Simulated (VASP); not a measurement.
Write the native input for VASP 6.6.1 that does the following.

* Task: single point
* Functional: PBE
* Dispersion: D3(BJ)
* Potentials or basis: VASP PAW PBE potentials, release 64 (La, Se, I)
* Cutoff: 520 eV
* k mesh: 9 × 9 × 1
* Occupations: gaussian, width 0.02 eV
* Spin: no spin polarisation
* Dipole correction: yes
* Further INCAR settings: ALGO = Normal; EDIFF = 1e-06; NBANDS = 19

The structure of LaSeI lies in POSCAR:

```
LaSeI
1.0
    4.3053149486      0.0000000000      0.0000000000
   -2.1526574743      3.7285121168      0.0000000000
    0.0000000000      0.0000000000     32.0000000000
La Se I
1 1 1
Direct
    0.0000000000      0.0000000000      0.5080474119
    0.3333333333      0.6666666667      0.5546602111
    0.3333333333      0.6666666667      0.4372923770
```

The cell was built by a generator and needn't be a form met in nature.

The input as run:

INCAR

```
ALGO     = Normal         # electronic algorithm
DIPOL    = 0.5 0.5 0.500
EDIFF    = 1E-6           # SCF threshold, eV
ENCUT    = 520            # plane-wave cutoff, eV
GGA      = PE             # functional
IDIPOL   = 3            
ISIF     = 2              # what is computed and relaxed
ISMEAR   = 0              # smearing method
IVDW     = 12             # dispersion correction
LASPH    = T              # aspherical terms in the spheres
LCHARG   = T              # write CHGCAR
LDIPOL   = T            
LELF     = T              # ELF
LREAL    = F              # projectors in reciprocal space
LVACPOTAV= T            
LVHAR    = T            
LWAVE    = F              # write WAVECAR
NBANDS   = 19             # bands
NELM     = 100            # most SCF steps
PREC     = Accurate       # precision mode
SIGMA    = 0.02           # smearing width, eV
```

KPOINTS

```
k-points
0
Gamma
  9 9 1
```

Potentials or basis: VASP PAW PBE potentials, release 64 (La, Se, I).

Command:

```sh
$ cat potpaw_PBE.64/La/POTCAR potpaw_PBE.64/Se/POTCAR potpaw_PBE.64/I/POTCAR > POTCAR
$ mpirun -np 1 vasp_std > vasp.out
```

It gave:

| Quantity | Value |
| --- | --- |
| Largest force | 0.004 eV/Å |
| Band gap on the k mesh | 2.41 eV, direct |
| Dispersion energy per atom | -0.225 eV |
| Ionisation potential of the upper face | 6.90 eV |

Caveat: spin-orbit coupling is left out, which moves the levels of the heavy elements.

Run time: 2.4 min on 1 thread of Intel(R) Xeon(R) 6975P-C (Granite Rapids), on a shared host, peak memory 0.64 GiB.
